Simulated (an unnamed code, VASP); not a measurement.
# Ti2NO2 (Ti2NO2 MXene monolayer): VASP beside the unnamed code, part 2 of 2

Aim: how closely do two programs agree when they are given the same cell, functional and k mesh? The structure shown is the start of the unnamed-code relaxation below; VASP solves that cell, so the two are compared at the walk's first step.

VASP 6.6.1 and the unnamed code.

So far: Set-up; the unnamed code: relaxation, PBE with D3(BJ).

**3. VASP: single point, PBE with D3(BJ), start cell**

Level of this step: PBE with D3(BJ), zero-moment start; plane waves and PAW (O, Ti_sv, N) (VASP).

The same cell, functional, mesh and smearing now go to VASP, with its own data sets.

Lines of VASP's logs that name or quote its potential files are left out.

The input, INCAR:

```
SYSTEM = Ti2NO2
PREC = Accurate
ENCUT = 520
EDIFF = 1E-06
NELM = 200
ISMEAR = -1
SIGMA = 0.05
LREAL = .FALSE.
ALGO = Normal
GGA = PE
IVDW = 12
NBANDS = 29
ISPIN = 2
MAGMOM = 0 0 0 0 -0
LASPH = .TRUE.
LMAXMIX = 4
LORBIT = 11
LWAVE = .FALSE.
LCHARG = .FALSE.
ISIF = 2
LDIPOL = .TRUE.
IDIPOL = 3
DIPOL = 0.5 0.5 0.5
LVHAR = .TRUE.
GGA_COMPAT = .FALSE.
NELMDL = -8
KPAR = 2
```

The input, POSCAR:

```
Ti2NO2
1.0
    3.0287400000      0.0000000000      0.0000000000
   -1.5143700000      2.6229660000      0.0000000000
    0.0000000000      0.0000000000     40.4158410000
O Ti N
2 2 1
Direct
    0.3333333333      0.6666666667      0.4416585071
    0.6666666667      0.3333333333      0.5583414929
    0.6666666667      0.3333333333      0.4704309135
    0.3333333333      0.6666666667      0.5295691113
    0.0000000000      0.0000000000      0.5000000124
```

The input, KPOINTS:

```
Automatic mesh
0
Gamma
12 12 1
0 0 0
```

The projector-augmented-wave data sets are O, Ti_sv and N (PBE family, release 64).

The run is started by

```console
$ mpirun -np 2 vasp_std
```

Numbers of over 12 decimals in the logs are rounded to 6 here.

The log of the run:

```text
[banner, memory and clock lines left out]
running    2 mpi-ranks, on    1 nodes
 distrk:  each k-point on    1 cores,    2 groups
 distr:  one band on    1 cores,    1 groups

 POSCAR found type information on POSCAR O TiN
 POSCAR found :  3 types and       5 ions
 LDA part: xc-table for (Slater+PW92), standard interpolation
 POSCAR, INCAR and KPOINTS ok, starting setup
 FFT: planning ... GRIDC
 FFT: planning ... GRID_SOFT
 FFT: planning ... GRID
 WAVECAR not read
 entering main loop
       N       E                     dE             d eps       ncg     rms          rms(c)
DAV:   1     0.445501326846E+03    0.44550E+03   -0.19748E+04  2724   0.116E+03
DAV:   2     0.200367619684E+02   -0.42546E+03   -0.41456E+03  2832   0.348E+02
DAV:   3    -0.524470381745E+02   -0.72484E+02   -0.71691E+02  3233   0.142E+02
DAV:   4    -0.581365211115E+02   -0.56895E+01   -0.56784E+01  3495   0.388E+01
DAV:   5    -0.585397498164E+02   -0.40323E+00   -0.40314E+00  3198   0.737E+00
DAV:   6    -0.585507660106E+02   -0.11016E-01   -0.11016E-01  3401   0.155E+00
DAV:   7    -0.585511463083E+02   -0.38030E-03   -0.38029E-03  3197   0.215E-01
DAV:   8    -0.585511518695E+02   -0.55613E-05   -0.55613E-05  3425   0.331E-02    0.264E+01
DAV:   9    -0.478922096145E+02    0.10659E+02   -0.93680E+01  2914   0.761E+01    0.170E+01
DAV:  10    -0.465231211282E+02    0.13691E+01   -0.42895E+01  2973   0.456E+01    0.989E+00
DAV:  11    -0.452460751678E+02    0.12770E+01   -0.31188E+00  2804   0.159E+01    0.412E+00
DAV:  12    -0.453330647074E+02   -0.86990E-01   -0.23721E+00  3330   0.980E+00    0.357E+00
DAV:  13    -0.452039795604E+02    0.12909E+00   -0.48574E-01  3387   0.426E+00    0.149E+00
DAV:  14    -0.451927012123E+02    0.11278E-01   -0.24589E-01  2948   0.396E+00    0.849E-01
[...]
DAV:  24    -0.451818197323E+02   -0.15031E-04   -0.12893E-06  1551   0.701E-03    0.138E-03
DAV:  25    -0.451818440032E+02   -0.24271E-04   -0.10495E-06  1649   0.487E-03    0.249E-03
DAV:  26    -0.451818548975E+02   -0.10894E-04   -0.55816E-07  1526   0.382E-03    0.950E-04
DAV:  27    -0.451818595594E+02   -0.46619E-05   -0.31274E-07  1282   0.368E-03    0.103E-03
DAV:  28    -0.451818622422E+02   -0.26828E-05   -0.12442E-07  1296   0.191E-03    0.508E-04
DAV:  29    -0.451818641648E+02   -0.19226E-05   -0.11685E-07  1247   0.147E-03    0.407E-04
DAV:  30    -0.451818652216E+02   -0.10568E-05   -0.32805E-08  1187   0.113E-03    0.300E-04
DAV:  31    -0.451818659369E+02   -0.71536E-06   -0.39287E-08  1217   0.842E-04
   1 F= -.46339969E+02 E0= -.46330129E+02  d E =-.196810E-01  mag=    -0.0000
```

From OUTCAR (step 3):

```text
ion  position               nearest neighbor table
   1  0.333  0.667  0.442-   3 2.10   3 2.10   3 2.10
   2  0.667  0.333  0.558-   4 2.10   4 2.10   4 2.10
   3  0.667  0.333  0.470-   1 2.10   1 2.10   1 2.10   5 2.12   5 2.12   5 2.12
   4  0.333  0.667  0.530-   2 2.10   2 2.10   2 2.10   5 2.12   5 2.12   5 2.12
   5  0.000  0.000  0.500-   3 2.12   4 2.12   3 2.12   4 2.12   3 2.12   4 2.12

  LATTYP: Found a hexagonal cell.
 ALAT       =     3.0287400000
 C/A-ratio  =    13.3441104222

 Subroutine GETGRP returns: Found 12 space group operations
 (whereof 12 operations were pure point group operations)

The static configuration has the point symmetry D_3d.

 Found     19 irreducible k-points:

   k-points           NKPTS =     19   k-points in BZ     NKDIM =     19   number of bands    NBANDS=     29

   dimension x,y,z NGX =    24 NGY =   24 NGZ =  320
   dimension x,y,z NGXF=    48 NGYF=   48 NGZF=  640

   ENCUT  =  520.0 eV  38.22 Ry    6.18 a.u.   5.63  5.63 75.15*2*pi/ulx,y,z

   NELECT =      41.0000    total number of electrons

 k-points in reciprocal lattice and weights: Automatic mesh
   0.00000000  0.00000000  0.00000000       0.007
   0.08333333 -0.00000000  0.00000000       0.042
   0.16666667  0.00000000  0.00000000       0.042
   0.25000000 -0.00000000  0.00000000       0.042
   0.33333333 -0.00000000  0.00000000       0.042
   0.41666667 -0.00000000  0.00000000       0.042
   0.50000000 -0.00000000  0.00000000       0.021
   0.08333333  0.08333333  0.00000000       0.042
   0.16666667  0.08333333  0.00000000       0.083
[...]
0.33333333  0.25000000  0.00000000       0.083
   0.33333333  0.33333333  0.00000000       0.014

 dipolmoment           0.000000      0.000000     -0.000011 electrons x Angstroem

 average (electrostatic) potential at core
       1 -80.0535       2 -80.0537       3 -86.9979       4 -86.9981       5 -74.4747

 E-fermi :  -4.9688

 spin component 1
 k-point     1 :       0.0000    0.0000    0.0000
  band No.  band energies     occupation
    ...
     16      -8.0246      1.00000
     17      -8.0246      1.00000
     18      -6.9334      1.00000
     19      -6.6371      1.00000
     20      -6.6371      1.00000
     21      -4.8692      0.12019
     22      -4.8692      0.12019
     23      -4.2619      0.00000
     24      -3.5947      0.00000
     25      -3.5947      0.00000
    ...

 k-point     2 :       0.0833   -0.0000    0.0000
  band No.  band energies     occupation
    ...
     16      -8.3106      1.00000
     17      -8.0076      1.00000
     18      -7.0770      1.00000
     19      -6.8458      1.00000
     20      -6.7408      1.00000
     21      -4.8300      0.05861
     22      -4.6494      0.00168
     23      -4.2131      0.00000
     24      -3.5451      0.00000
     25      -3.5320      0.00000
    ...

 k-point     3 :       0.1667    0.0000    0.0000
  band No.  band energies     occupation
    ...
     17      -7.9801      1.00000
     18      -7.8685      1.00000
     19      -7.2019      1.00000
     20      -6.7074      1.00000
     21      -5.0141      0.71221
     22      -4.2767      0.00000
     23      -3.9097      0.00000
     24      -3.4315      0.00000
     25      -3.3382      0.00000
     26      -2.7769      0.00000
    ...

 k-point     4 :       0.2500   -0.0000    0.0000
  band No.  band energies     occupation
    ...
     17      -7.9805      1.00000
     18      -7.8338      1.00000
     19      -7.4260      1.00000
     20      -7.0594      1.00000
     21      -5.2610      0.99711
     22      -3.9562      0.00000
     23      -3.5566      0.00000
     24      -3.4105      0.00000
     25      -3.0213      0.00000
     26      -2.7125      0.00000
    ...

 k-point     5 :       0.3333   -0.0000    0.0000
  band No.  band energies     occupation
    ...
     17      -8.0042      1.00000
     18      -7.9856      1.00000
     19      -7.4840      1.00000
     20      -7.3047      1.00000
     21      -5.4810      0.99996
     22      -3.6323      0.00000
     23      -3.5164      0.00000
     24      -3.2075      0.00000
     25      -2.8376      0.00000
     26      -2.6599      0.00000
    ...

 k-point     6 :       0.4167   -0.0000    0.0000
  band No.  band energies     occupation
    ...
     17      -8.3133      1.00000
     18      -7.9752      1.00000
     19      -7.4637      1.00000
     20      -7.3553      1.00000
     21      -5.6188      1.00000
     22      -3.6189      0.00000
     23      -3.3386      0.00000
     24      -2.9305      0.00000
     25      -2.8143      0.00000
     26      -2.6482      0.00000
    ...

 Edisp (eV)   -1.15810

  Total      -5.69332    -5.69332    -5.48481     0.00000     0.00000     0.00000
  in kB     -28.40991   -28.40992   -27.36944     0.00000     0.00000     0.00000
  external pressure =      -28.06 kB  Pullay stress =        0.00 kB

  energy-cutoff  :      520.00
  volume of cell :      321.07
      direct lattice vectors                 reciprocal lattice vectors
     3.028740000  0.000000000  0.000000000     0.330170302  0.190623897  0.000000000
    -1.514370000  2.622966000  0.000000000     0.000000000  0.381247794  0.000000000
     0.000000000  0.000000000 40.415841000     0.000000000  0.000000000  0.024742774

 POSITION                                       TOTAL-FORCE (eV/Angst)
 -----------------------------------------------------------------------------------
     -0.00000      1.74864     17.85000        -0.000000     -0.000000      3.047517
      1.51437      0.87432     22.56584         0.000000     -0.000000     -3.047517
      1.51437      0.87432     19.01286        -0.000000      0.000000     -3.746025
     -0.00000      1.74864     21.40298        -0.000000     -0.000000      3.746025
      0.00000      0.00000     20.20792        -0.000000     -0.000000      0.000000
 -----------------------------------------------------------------------------------
    total drift:                                0.000000     -0.000000     -0.003756

  FREE ENERGIE OF THE ION-ELECTRON SYSTEM (eV)
  ---------------------------------------------------
  free  energy   TOTEN  =       -46.3399693119 eV

  energy  without entropy=      -46.3202882760  energy(sigma->0) =      -46.33012879

 vacuum level on the upper side and lower side of the slab         2.405         2.405

 total charge
# of ion       s       p       d       tot
------------------------------------------
    1        1.581   3.333   0.000   4.915
    2        1.581   3.333   0.000   4.915
    3        2.185   6.218   1.809  10.212
    4        2.185   6.218   1.809  10.212
    5        1.252   2.512   0.000   3.764
--------------------------------------------------
tot          8.785  21.615   3.617  34.017

 magnetization (x)
# of ion       s       p       d       tot
------------------------------------------
    1        0.000   0.000   0.000   0.000
    2        0.000   0.000   0.000   0.000
    3        0.000  -0.000  -0.000  -0.000
    4        0.000  -0.000  -0.000  -0.000
    5        0.000   0.000   0.000   0.000
--------------------------------------------------
tot          0.000   0.000  -0.000  -0.000

[... 3 further parts left out ...]
```

This run allows spin, but its moments start at zero, where symmetry between the spins tends to hold them, although Ti can carry a moment. Its electron count is odd, so without a moment it is a metal by construction.

**4. Comparison**

Known differences besides the potentials themselves: the unnamed code cuts the interaction across the vacuum, VASP repeats the sheet with a dipole correction (LDIPOL); the cutoff is 420 eV in the unnamed code and 520 eV in VASP. Total energies have different zeros and are not compared.

Forces (eV/Å; atoms numbered as in POSCAR):

```tsv
atom	unnamed code x, y, z	VASP x, y, z
O1	0.000, 0.000, 3.094	0.000, 0.000, 3.048
O2	0.000, 0.000, -3.094	0.000, 0.000, -3.048
Ti3	0.000, 0.000, -3.756	0.000, 0.000, -3.746
Ti4	0.000, 0.000, 3.756	0.000, 0.000, 3.746
N5	0.000, 0.000, 0.000	0.000, 0.000, 0.000
```

The forces differ by 17 meV/Å r.m.s., which is 1.0 % of the r.m.s. force of 1.763 eV/Å (both taken over all components). Moments aren't recorded for both runs of this pair, so they may hold unlike magnetic states. Where the cell holds vacuum, a pressure given here is an average over it and none of the material.

**5. Summary of results**

```
r.m.s. force difference (single point, PBE with D3(BJ), start cell) : 0.99 % of the r.m.s. force
```

What this shows: The r.m.s. force difference is 0.99 % of the r.m.s. force (single point, PBE with D3(BJ), start cell), within the 3 % picked in this series as the mark of a large difference. How closely two codes agree says nothing of how well the functional describes the real material.

[Lines on the potential files, build, host, timing and source positions are cut from VASP's logs without a mark.]

[Logs are printed without paths, hosts, clocks, repeated set-up lines and the standing remarks that a program may print on its own settings, such as how far it seeks lower states.]

[Hosts, paths, dates, database ids (printed as entryN), source tags and the programs' standing remarks are cut or masked in the printed files.]

[VASP runs that did not converge can be left out without a line of their own.]
